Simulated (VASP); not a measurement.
Computed with PBE GGA with D3 dispersion (Becke-Johnson damping), VASP's PBE PAW potentials (set 64) (plane waves; VASP 6.6.1). For the first row: Numerical set-up: 520 eV cut-off, 7×7×7 Γ-centred mesh, Gaussian smearing of 0.050 eV, potentials Sr_sv Te.

```csv
system,energy (eV/atom)
SrTe (rock salt),-4.4704
Sr atom,-0.0363
Te atom,-0.7241
```

Atoms are spin-polarised in a large box without symmetry, with the spin fixed by Hund's rule, and may not be in the lowest state of each functional; no zero-point energy is added.  Spin-orbit coupling is left out, which shifts such energies by up to tenths of an eV for the heavy elements here.

### Question
What is the cohesive energy per atom of SrTe?

### Answer
The references average (1×(-0.0363) + 1×(-0.7241))/2 = -0.3802 eV, so the cohesive energy is -0.3802 − (-4.4704) = 4.090 eV/atom.
